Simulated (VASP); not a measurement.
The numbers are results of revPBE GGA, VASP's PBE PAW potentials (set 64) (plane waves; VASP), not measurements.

A VASP calculation is set up with these files.

**INCAR**
```
! general
SYSTEM  = NbN
PREC    = Accurate
ENCUT   = 520
LREAL   = F
LASPH   = T

! electronic loop
EDIFF   = 1E-7   ! SCF stop (eV)
NELM    = 100   ! most electronic steps
ALGO    = Normal
LMAXMIX = 4

! smearing
ISMEAR  = 1   ! Methfessel-Paxton
SIGMA   = 0.1   ! width (eV)

! functional
GGA     = RE   ! revPBE

! ions
ISIF    = 2

! output
LWAVE   = F
LCHARG  = F
```

KPOINTS:
```
K-points
0
gamma
14 14 14
```

File POSCAR:
```
NbN
1
    0.0000000000     2.2599209089     2.2599209089
    2.2599209089     0.0000000000     2.2599209089
    2.2599209089     2.2599209089     0.0000000000
Nb N
1 1
Direct
  0.0000000000   0.0000000000   0.0000000000
  0.5000000000   0.5000000000   0.5000000000
```

POTCAR, in this order: Nb_sv N (PBE.64 set). Program: vasp_std.

The resulting files:

### OSZICAR
```
       N       E                     dE             d eps       ncg     rms          rms(c)
DAV:   1     0.161724568996E+03    0.16172E+03   -0.10379E+04  2704   0.144E+03
DAV:   2    -0.131812344515E+02   -0.17491E+03   -0.16895E+03  3224   0.486E+02
DAV:   3    -0.224144937755E+02   -0.92333E+01   -0.89515E+01  3768   0.952E+01
DAV:   4    -0.230388221397E+02   -0.62433E+00   -0.62107E+00  4205   0.244E+01
DAV:   5    -0.230530152660E+02   -0.14193E-01   -0.14169E-01  3836   0.308E+00    0.118E+01
DAV:   6    -0.198282408018E+02    0.32248E+01   -0.16807E+01  4309   0.376E+01    0.464E+00
DAV:   7    -0.196261901080E+02    0.20205E+00   -0.10942E+00  4131   0.110E+01    0.245E+00
DAV:   8    -0.196110028606E+02    0.15187E-01   -0.20567E-01  3939   0.524E+00    0.823E-01
DAV:   9    -0.196072977655E+02    0.37051E-02   -0.35518E-02  3934   0.224E+00    0.472E-01
DAV:  10    -0.196072174584E+02    0.80307E-04   -0.20420E-03  3853   0.620E-01    0.126E-01
DAV:  11    -0.196071424463E+02    0.75012E-04   -0.77521E-04  4154   0.285E-01    0.454E-02
DAV:  12    -0.196071420864E+02    0.35985E-06   -0.52664E-05  3390   0.743E-02    0.610E-03
DAV:  13    -0.196071422446E+02   -0.15817E-06   -0.40739E-06  4789   0.234E-02    0.543E-03
DAV:  14    -0.196071419429E+02    0.30167E-06   -0.67173E-07  3484   0.872E-03    0.179E-03
DAV:  15    -0.196071422236E+02   -0.28070E-06   -0.49106E-08  1732   0.406E-03    0.333E-04
DAV:  16    -0.196071422176E+02    0.60477E-08   -0.82373E-09  1602   0.162E-03
   1 F= -.19607142E+02 E0= -.19606968E+02  d E =-.523571E-03
```

File OUTCAR:
```
------------------------ aborting loop because EDIFF is reached ----------------------------------------
  FORCE on cell =-STRESS in cart. coord.  units (eV):
  Direction    XX          YY          ZZ          XY          YZ          ZX
  --------------------------------------------------------------------------------------
  Total       -2.1788051     -2.1788051     -2.1788051      0.0000000      0.0000000     -0.0000000
  in kB     -151.2234844   -151.2234844   -151.2234844      0.0000000      0.0000000     -0.0000000
  external PRESSURE =    -151.2234844 kB  Pullay stress =       0.0000000 kB
  volume of cell :       23.08
      direct lattice vectors                 reciprocal lattice vectors
     0.000000000  2.259920909  2.259920909    -0.221246681  0.221246681  0.221246681
     2.259920909  0.000000000  2.259920909     0.221246681 -0.221246681  0.221246681
     2.259920909  2.259920909  0.000000000     0.221246681  0.221246681 -0.221246681
  FREE ENERGIE OF THE ION-ELECTRON SYSTEM (eV)
  ---------------------------------------------------
  free  energy   TOTEN  =       -19.6071422176 eV

  energy  without entropy=      -19.6066186465  energy(sigma->0) =      -19.60696769
```
(Selected blocks of OUTCAR.)

OUTCAR:
```
 val. band max:       12.6916761436   @ k =  -0.2857   0.3571   0.1429

 cond. band min:      12.7283565577   @ k =   0.2143   0.1429   0.0000


 Fermi energy:        12.6918096647

 k-point     1 :       0.0000    0.0000    0.0000
  band No.  band energies     occupation
      1     -43.7620      2.00000
      2     -19.4864      2.00000
      3     -19.4864      2.00000
      4     -19.4864      2.00000
      5      -4.3850      2.00000
      6       9.6423      2.00000
      7       9.6423      2.00000
      8       9.6423      2.00000
      9      10.9319      2.00000
     10      10.9319      2.00000
     11      10.9319      2.00000
     12      12.5840      2.06285
     13      12.5840      2.06284

 k-point     2 :       0.0714    0.0000    0.0000
  band No.  band energies     occupation
      1     -43.7575      2.00000
      2     -19.5271      2.00000
      3     -19.4900      2.00000
      4     -19.4900      2.00000
      5      -4.2920      2.00000
      6       9.0822      2.00000
      7       9.2294      2.00000
      8       9.2294      2.00000
      9      11.0993      2.00000
     10      11.0993      2.00000
     11      11.2107      2.00000
     12      13.0487     -0.00001
     13      13.0487     -0.00001

 k-point     3 :       0.1429    0.0000    0.0000
  band No.  band energies     occupation
      1     -43.7449      2.00000
      2     -19.6393      2.00000
      3     -19.5000      2.00000
      4     -19.5000      2.00000
      5      -4.0274      2.00000
      6       8.0288      2.00000
      7       8.4646      2.00000
      8       8.4646      2.00000
      9      11.4643      2.00000
     10      11.4643      2.00000
     11      11.6017      2.00000
     12      14.0866     -0.00000
     13      14.0866     -0.00000

 k-point     4 :       0.2143    0.0000    0.0000
  band No.  band energies     occupation
      1     -43.7266      2.00000
      2     -19.7976      2.00000
      3     -19.5144      2.00000
...
```

The compound is NbN in the rock salt structure, the cubic δ form, which competes with hexagonal ones. This cell is one point of a volume scan, at 1.06 of the reference volume. VASP warned that the highest band is occupied, so more bands are needed.
